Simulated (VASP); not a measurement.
These are PBE GGA, VASP's PBE PAW potentials (set 64) (plane waves; VASP) values and carry that method's errors.

Input for VASP

**INCAR**
```
SYSTEM = TiSi2
PREC = Accurate
ENCUT = 300
EDIFF = 1E-6
NELM = 100
ALGO = Normal
LREAL = .FALSE.
LASPH = .TRUE.
ISMEAR = 0
SIGMA = 0.2
GGA = PE
LMAXMIX = 4
LWAVE = .FALSE.
LCHARG = .FALSE.
ISIF = 2
```

### KPOINTS
```
Automatic mesh
0
Gamma
2 2 2
0 0 0
```

**POSCAR**
```
TiSi2
1
    0.0000000000     4.2089240000     4.3575360000
    2.4425570000     0.0000000000     4.3575360000
    2.4425570000     4.2089240000     0.0000000000
Ti Si
2 4
Direct
  0.5000000000   0.5000000000   0.5000000000
  0.7500000000   0.7500000000   0.7500000000
  0.8374300000   0.1625700000   0.8374300000
  0.1625700000   0.8374300000   0.1625700000
  0.4125700000   0.0874300000   0.4125700000
  0.0874300000   0.4125700000   0.0874300000
```

POTCAR, in this order: Ti_sv Si (PBE.64 set). Program: vasp_std.

Output of the run:

File OSZICAR:
```
       N       E                     dE             d eps       ncg     rms          rms(c)
DAV:   1     0.292045528892E+03    0.29205E+03   -0.14405E+04   240   0.121E+03
DAV:   2    -0.327534071984E+01   -0.29532E+03   -0.29173E+03   248   0.392E+02
DAV:   3    -0.412490231127E+02   -0.37974E+02   -0.37186E+02   440   0.116E+02
DAV:   4    -0.436056433235E+02   -0.23566E+01   -0.23487E+01   320   0.266E+01
DAV:   5    -0.437510607927E+02   -0.14542E+00   -0.14540E+00   384   0.599E+00    0.170E+01
DAV:   6    -0.413802351873E+02    0.23708E+01   -0.42492E+01   352   0.447E+01    0.679E+00
DAV:   7    -0.406354195055E+02    0.74482E+00   -0.85856E+00   320   0.198E+01    0.454E+00
DAV:   8    -0.405555494698E+02    0.79870E-01   -0.75394E-01   320   0.670E+00    0.109E+00
DAV:   9    -0.405487808902E+02    0.67686E-02   -0.99980E-02   320   0.269E+00    0.437E-01
DAV:  10    -0.405484960109E+02    0.28488E-03   -0.37182E-03   336   0.414E-01    0.152E-01
DAV:  11    -0.405483877580E+02    0.10825E-03   -0.11871E-03   328   0.235E-01    0.755E-02
DAV:  12    -0.405483954963E+02   -0.77383E-05   -0.12148E-04   320   0.937E-02    0.121E-02
DAV:  13    -0.405483916033E+02    0.38929E-05   -0.10186E-05   304   0.300E-02    0.694E-03
DAV:  14    -0.405483899714E+02    0.16320E-05   -0.44305E-07   224   0.556E-03    0.264E-03
DAV:  15    -0.405483893509E+02    0.62051E-06   -0.29869E-07   200   0.451E-03
   1 F= -.40548389E+02 E0= -.40521693E+02  d E =-.533918E-01
```

OUTCAR:
```
------------------------ aborting loop because EDIFF is reached ----------------------------------------
  FORCE on cell =-STRESS in cart. coord.  units (eV):
  Direction    XX          YY          ZZ          XY          YZ          ZX
  --------------------------------------------------------------------------------------
  Total       -3.7402998     -5.1798748     -4.7718613      0.0000000      0.0000000      0.0000000
  in kB      -66.8852309    -92.6281679    -85.3319403      0.0000000      0.0000000      0.0000000
  external PRESSURE =     -81.6151130 kB  Pullay stress =       0.0000000 kB
  volume of cell :       89.60
      direct lattice vectors                 reciprocal lattice vectors
     0.000000000  4.208924000  4.357536000    -0.204703514  0.118795208  0.114743745
     2.442557000  0.000000000  4.357536000     0.204703514 -0.118795208  0.114743745
     2.442557000  4.208924000  0.000000000     0.204703514  0.118795208 -0.114743745
 POSITION                                       TOTAL-FORCE (eV/Angst)
 -----------------------------------------------------------------------------------
      2.44256      4.20892      4.35754         0.000000      0.000000     -0.000000
      3.66384      6.31339      6.53630        -0.000000      0.000000      0.000000
      2.44256      7.04936      4.35754         0.000000     -0.587760     -0.000000
      2.44256      1.36849      4.35754         0.000000      0.587760     -0.000000
      1.22128      3.47295      2.17877        -0.000000      0.587760      0.000000
      1.22128      0.73597      2.17877        -0.000000     -0.587760      0.000000
 -----------------------------------------------------------------------------------
    total drift:                                0.000000      0.000000      0.000000
  FREE ENERGIE OF THE ION-ELECTRON SYSTEM (eV)
  ---------------------------------------------------
  free  energy   TOTEN  =       -40.5483893509 eV

  energy  without entropy=      -40.4949975717  energy(sigma->0) =      -40.52169346
```
(Selected blocks of OUTCAR.)

OUTCAR:
```
 val. band max:        9.7140709755   @ k =   0.5000   0.0000  -0.0000

 cond. band min:      10.1905083331   @ k =   0.5000   0.5000   0.0000


 Fermi energy:         9.8239878613

 k-point     1 :       0.0000    0.0000    0.0000
  band No.  band energies     occupation
      1     -46.7191      2.00000
      2     -46.6979      2.00000
      3     -23.1386      2.00000
      4     -23.1242      2.00000
      5     -23.0501      2.00000
      6     -23.0246      2.00000
      7     -22.9544      2.00000
      8     -22.9425      2.00000
      9      -2.8174      2.00000
     10       2.8467      2.00000
     11       3.5373      2.00000
     12       4.1916      2.00000
     13       4.5796      2.00000
     14       5.6387      2.00000
     15       5.8682      2.00000
     16       7.0281      2.00000
     17       7.2905      2.00000
     18       7.2990      2.00000
     19       7.6802      2.00000
     20       8.1969      2.00000
     21       8.6879      2.00000
     22      11.5198      0.00000
     23      12.3986      0.00000
     24      12.4713      0.00000

 k-point     2 :       0.5000    0.0000   -0.0000
  band No.  band energies     occupation
      1     -46.7137      2.00000
      2     -46.7031      2.00000
      3     -23.1411      2.00000
      4     -23.1008      2.00000
      5     -23.0811      2.00000
      6     -23.0298      2.00000
      7     -22.9482      2.00000
      8     -22.9456      2.00000
      9      -1.0094      2.00000
     10       0.1962      2.00000
     11       1.8267      2.00000
     12       3.6490      2.00000
     13       4.5691      2.00000
     14       4.9435      2.00000
     15       6.9584      2.00000
     16       6.9706      2.00000
     17       7.6527      2.00000
     18       8.5626      2.00000
     19       9.5658      1.93210
     20       9.7141      1.56298
     21      10.4218      0.00002
     22      10.7856      0.00000
     23      11.0127      0.00000
     24      11.6680      0.00000
...
```

At this cut-off the stress carries a Pulay error, which pulls relaxed volumes low.

The structure is a computed database's TiSi2 entry (space group Fddd) with its cell scaled up, so much of the negative pressure comes from the stretching; how the phase stands against others isn't given here. The cell was not relaxed at this level. The k-mesh is coarse (spacing up to 0.83 per Å, 2π included), so the numbers may not be converged in it. The gap between the printed band edges is an artefact of this mesh: TiSi2 is a metal. The run is one of a series of settings (KPOINTS 2×2×2 Γ-centred mesh against the base run), some of them coarse on purpose.
